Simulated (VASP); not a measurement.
## From an unnamed-code input to VASP: Na$_{3}$Sb (cubic alkali pnictide (D0_3 / full Heusler))

Unnamed-code input

```yaml
crystal:
  lattice:
    - [0.0, 3.7653594107, 3.7653594107]
    - [3.7653594107, 0.0, 3.7653594107]
    - [3.7653594107, 3.7653594107, 0.0]
  atoms:
    - { symbol: Na, position: [0.25, 0.25, 0.25] }
    - { symbol: Na, position: [0.75, 0.75, 0.75] }
    - { symbol: Na, position: [0.5, 0.5, 0.5] }
    - { symbol: Sb, position: [0.0, 0.0, 0.0] }
kpoints:
  mp_grid: { grid: [6, 6, 6] }
hamiltonian:
  xc: lda
scf:
  occupations: { method: fermi_dirac, width: 0.02 }
relax:
  f_tol: 0.005
  cell: {}
```

Write VASP inputs for this cell and level of theory.



INCAR

```
PREC = Accurate
IBRION = 2
SIGMA = 0.02
LREAL = .FALSE.
NBANDS = 21
NELM = 120
ISIF = 3
LASPH = .TRUE.
LCHARG = .FALSE.
ISMEAR = -1
EDIFF = 1E-7
ENCUT = 600
LWAVE = .FALSE.
GGA = CA
EDIFFG = -5E-3
NSW = 40
```

KPOINTS

```
KPOINTS created by Atomic Simulation Environment
0
Gamma
6 6 6
0 0 0
```

POSCAR

```
Na Sb
 1.0000000000000000
    -0.0000000000000000    3.7653594107388928    3.7653594107388928
     3.7653594107388928    0.0000000000000000    3.7653594107388928
     3.7653594107388928    3.7653594107388928    0.0000000000000000
 Na  Sb
   3   1
Cartesian
  1.8826797053694464  1.8826797053694464  1.8826797053694464
  5.6480391161083388  5.6480391161083388  5.6480391161083388
  3.7653594107388928  3.7653594107388928  3.7653594107388928
  0.0000000000000000  0.0000000000000000 -0.0000000000000000
```

VASP ran with the recommended LDA PAW datasets (26 valence electrons in the cell). Other inputs would serve too.

```json
{"": "relaxed cell vector lengths", "unnamed code": "5.165, 5.165, 5.165 Å", "VASP": "5.167, 5.167, 5.167 Å"}
{"": "relaxed cell volume", "unnamed code": "97.41 Å³", "VASP": "97.55 Å³"}
```

The two codes use different PAW datasets and cutoffs. VASP's cell holds 26 valence electrons and the unnamed code's 42. LDA means the Perdew–Zunger form with relativistic exchange in VASP and the Perdew–Wang form in the unnamed code.

The LDA relaxation behind this (4 atoms in its input) needed 47 s on one MPI rank of Intel Xeon Platinum 8488C. Launch command: `mpirun -np 1 vasp_std`. The host was shared with other jobs.
